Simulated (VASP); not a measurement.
# FeAs2 (Pnnm) in VASP: single point with r2SCAN

Aim: the single point of FeAs2 with r2SCAN.

Everything below comes from runs of VASP 6.6.1. Logs are shortened: lines on timing, memory, paths and dates and some standing lists are left out, and cuts for length are marked.

## 1. The cell of the first run

The structure is orthorhombic, space group Pnnm (No. 58). The conventional cell has a = 5.451 Å, b = 6.110 Å, c = 2.988 Å, α = 90.00°, β = 90.00°, γ = 90.00°. Within 3.2 Å of Fe (site symmetry 2/m) lie 6 As at 2.41 to 2.43 Å and 2 Fe at 2.99 Å. Within 3.2 Å of As (site symmetry m) lie 3 Fe at 2.41 to 2.43 Å and 3 As at 2.70 to 2.99 Å.

## 2. Single point, r2SCAN

POSCAR

```
FeAs2
1.0
    5.4513765900      0.0000000000      0.0000000000
    0.0000000000      6.1100877200      0.0000000000
    0.0000000000      0.0000000000      2.9882194700
Fe As
2 4
Direct
    0.0000000000      0.0000000000      0.0000000000
    0.5000000000      0.5000000000      0.5000000000
    0.1883000000      0.3564000000      0.0000000000
    0.8117000000      0.6436000000      0.0000000000
    0.6883000000      0.1436000000      0.5000000000
    0.3117000000      0.8564000000      0.5000000000
```

INCAR.step1

```
ALGO = Normal
EDIFF = 1E-4
ENCUT = 520
GGA = PE
ISMEAR = 0
LASPH = True
LCHARG = False
LREAL = False
LWAVE = True
NBANDS = 27
NELM = 100
PREC = Accurate
SIGMA = 0.0408
```

INCAR.step2

```
ALGO = Normal
EDIFF = 1E-6
ENCUT = 520
ISIF = 2
ISMEAR = 0
ISTART = 1
LASPH = True
LCHARG = True
LELF = True
LMIXTAU = True
LREAL = False
LVHAR = True
LWAVE = False
METAGGA = R2SCAN
NBANDS = 27
NELM = 100
PREC = Accurate
SIGMA = 0.0408
```

KPOINTS

```
k-points
0
Gamma
  5 4 9
```

Potentials or basis: VASP PAW PBE potentials, release 64 (Fe, As).

Started as:

```sh
$ cat potpaw_PBE.64/Fe/POTCAR potpaw_PBE.64/As/POTCAR > POTCAR
$ cp INCAR.step1 INCAR
$ mpirun -np 1 vasp_std > vasp.out
$ cp INCAR.step2 INCAR
$ mpirun -np 1 vasp_std > vasp.out
```

OUTCAR:

```text
EDIFF = 1E-6
   ENCUT = 520
   ISIF = 2
   ISMEAR = 0
   ISTART = 1
   LASPH = True
   LREAL = False
   METAGGA = R2SCAN
   NELM = 100
   PREC = Accurate

 ion  position               nearest neighbor table
   1  0.000  0.000  0.000-   3 2.41   4 2.41   5 2.43   6 2.43   5 2.43   6 2.43
   2  0.500  0.500  0.500-   5 2.41   6 2.41   3 2.43   4 2.43   3 2.43   4 2.43
   3  0.188  0.356  0.000-   1 2.41   2 2.43   2 2.43   4 2.70
   4  0.812  0.644  0.000-   1 2.41   2 2.43   2 2.43   3 2.70
   5  0.688  0.144  0.500-   2 2.41   1 2.43   1 2.43   6 2.70
   6  0.312  0.856  0.500-   2 2.41   1 2.43   1 2.43   5 2.70

  LATTYP: Found a simple orthorhombic cell.
 ALAT       =     2.9882194700
 B/A-ratio  =     1.8242892280
 C/A-ratio  =     2.0447252223

  Lattice vectors:

 A1 = (   0.0000000000,   0.0000000000,   2.9882194700)
 A2 = (   5.4513765900,   0.0000000000,   0.0000000000)
 A3 = (   0.0000000000,   6.1100877200,   0.0000000000)

Analysis of symmetry for initial positions (statically):
=====================================================================
 Subroutine PRICEL returns:
 Original cell was already a primitive cell.

 Routine SETGRP: Setting up the symmetry group for a
 simple orthorhombic supercell.

 Subroutine GETGRP returns: Found  8 space group operations
 (whereof  4 operations were pure point group operations)
 out of a pool of  8 trial point group operations.

The static configuration has the point symmetry C_2h.
 The point group associated with its full space group is D_2h.

Analysis of symmetry for dynamics (positions and initial velocities):
=====================================================================
 Subroutine PRICEL returns:
 Original cell was already a primitive cell.

 Routine SETGRP: Setting up the symmetry group for a
 simple orthorhombic supercell.

 Subroutine GETGRP returns: Found  8 space group operations
 (whereof  4 operations were pure point group operations)
 out of a pool of  8 trial point group operations.

The dynamic configuration has the point symmetry C_2h.
 The point group associated with its full space group is D_2h.

 Subroutine INISYM returns: Found  8 space group operations
 (whereof  4 operations are pure point group operations),
 and found     1 'primitive' translations

----------------------------------------------------------------------------------------

                                     Primitive cell
[... 102 lines left out ...]
   NSW    =      0    number of steps for IOM
   IBRION =     -1    ionic relax: 0-MD 1-quasi-New 2-CG
   NFREE  =      0    steps in history (QN), initial steepest desc. (CG)
   ISIF   =      2    stress and relaxation
   ISYM   =      2    0-nonsym 1-usesym 2-fastsym
   POTIM  = 0.5000    time-step for ionic-motion
   TEBEG  =    0.0;   TEEND  =   0.0 temperature during run
   PSTRESS=    0.0 pullay stress
   NELECT =      36.0000    total number of electrons
   NUPDOWN=      -1.0000    fix difference up-down
   EMIN   =  10.00;   EMAX   =-10.00  energy-range for DOS
   EFERMI =   0.00;   METHOD = LEGACY
   ISMEAR =     0;   SIGMA  =   0.04  broadening in eV -4-tet -1-fermi 0-gaus
   EFERMI_NEDOS =   21; number of points for ismear=-14 and -15
   IALGO  =     38    algorithm
   IMIX   =      4    mixing-type and parameters
     AMIX     =   0.40;   BMIX     =  1.00
     AMIX_MAG =   1.60;   BMIX_MAG =  1.00
  volume/ion in A,a.u.               =      16.59       111.95
  Fermi-wavevector in a.u.,A,eV,Ry     =   1.166416  2.204207 18.511097  1.360527
  Thomas-Fermi vector in A             =   2.302930
   LORBIT       =      0    0 simple, 1 ext, 2 COOP (PROOUT), +10 PAW based schemes
   METAGGA = R2SCAN    functional components
   LHFCALC =     F    Hartree Fock is set to
   AEXX    =    0.0000 exact exchange contribution
   IVDW    =     0    specifies the selected vdW correction
   LEPSILON=     F    determine dielectric tensor
   LRPA    =     F    only Hartree local field effects (RPA)
 non-spin polarized calculation
 Gauss-broadening in eV      SIGMA  =   0.04
  energy-cutoff  :      520.00
  volume of cell :       99.53
 maximum number of plane-waves:      2709
 NGX is ok and might be reduce to    42
   NGX = 21   NGY = 23   NGZ = 11

 number of electron      35.9999994 magnetization

 Free energy of the ion-electron system (eV)
  ---------------------------------------------------
  ext. energy  EPLUGINS =         0.00000000
  ---------------------------------------------------
  free energy    TOTEN  =       -87.93224674 eV

  energy without entropy =      -87.93224674  energy(sigma->0) =      -87.93224674

 E-fermi :   5.4601     XC(G=0): -11.7540

 val. band max:        5.2756887443   @ k =   0.0000   0.5000   0.2222
 cond. band min:       5.6894589139   @ k =   0.0000   0.0000   0.3333
 fundamental gap:      0.4137701696
 Fermi energy:         5.4600505588

 k-point     1 :       0.0000    0.0000    0.0000
  band No.  band energies     occupation
      1      -8.8100      2.00000
      2      -6.1311      2.00000
      3      -5.7162      2.00000
      4      -5.3287      2.00000
      5      -0.7993      2.00000
      6       0.2232      2.00000
[... 709 lines left out ...]
     26       9.7670      0.00000
     27      12.5086      0.00000

 [... further k-points ...]

------------------------ aborting loop because EDIFF is reached ----------------------------------------

  FORCE on cell =-STRESS in cart. coord.  units (eV):
  Direction    XX          YY          ZZ          XY          YZ          ZX
  --------------------------------------------------------------------------------------
  -------------------------------------------------------------------------------------
  Total       -8.7332794     -6.4201715     -7.1265485     -0.0000000      0.0000000      0.0000000
  in kB     -140.5794429   -103.3453851   -114.7159241     -0.0000000      0.0000000      0.0000000
  external PRESSURE =    -119.5469174 kB  Pullay stress =       0.0000000 kB

 VOLUME and BASIS-vectors are now :
 -----------------------------------------------------------------------------
  energy-cutoff  :      520.00
  volume of cell :       99.53
      direct lattice vectors                 reciprocal lattice vectors
     5.451376590  0.000000000  0.000000000     0.183439904  0.000000000  0.000000000
     0.000000000  6.110087720  0.000000000     0.000000000  0.163663771  0.000000000
     0.000000000  0.000000000  2.988219470     0.000000000  0.000000000  0.334647441

 POSITION                                       TOTAL-FORCE (eV/Angst)
 -----------------------------------------------------------------------------------
      0.00000      0.00000      0.00000         0.000000     -0.000000      0.000000
      2.72569      3.05504      1.49411         0.000000     -0.000000      0.000000
      1.02649      2.17764      0.00000        -0.383342      0.513843      0.000000
      4.42488      3.93245      0.00000         0.383342     -0.513843      0.000000
      3.75218      0.87741      1.49411        -0.383342     -0.513843      0.000000
      1.69919      5.23268      1.49411         0.383342      0.513843      0.000000
 -----------------------------------------------------------------------------------
    total drift:                                0.000000     -0.000000     -0.000000

  FREE ENERGIE OF THE ION-ELECTRON SYSTEM (eV)
  ---------------------------------------------------
  free  energy   TOTEN  =       -87.9322467432 eV

  energy  without entropy=      -87.9322467432  energy(sigma->0) =      -87.93224674
```

Run time: 3.8 min. Hardware: 1 thread of Intel Xeon Platinum 8488C (Sapphire Rapids), shared host; peak memory 0.29 GiB.

Results:

```yaml
Free_energy: -87.9322 eV
Pressure: -12.0 GPa
Largest_force: 0.641 eV/Å
Band_gap_on_the_k_mesh: 0.41 eV (least direct gap 0.56 eV)
```

Forces on the atoms (eV/Å):
```
Fe   0.000  0.000  0.000
Fe   0.000  0.000  0.000
As  -0.383  0.514  0.000
As   0.383 -0.514  0.000
As  -0.383 -0.514  0.000
As   0.383  0.514  0.000
```

Caveat: the cell stands under tension; semilocal functionals underestimate gaps, and a narrow one can read as zero; the PAW data sets were made with another functional, which shifts forces and pressure a little. A k mesh can miss the band edges.
